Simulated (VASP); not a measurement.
Method: r2SCAN meta-GGA, VASP's PBE PAW potentials (set 64) (plane waves; VASP).

Gaps are without spin-orbit coupling.

Task: Order these relaxed crystals by band gap, smallest first: KF, Fm-3m (225); GaN, F-43m (216); BaCd2P2, P-3m1 (164); ZrS2, P-3m1 (164).

Result: BaCd2P2, P-3m1 (164) (1.06 eV), ZrS2, P-3m1 (164) (1.34 eV), GaN, F-43m (216) (2.13 eV), KF, Fm-3m (225) (6.91 eV)
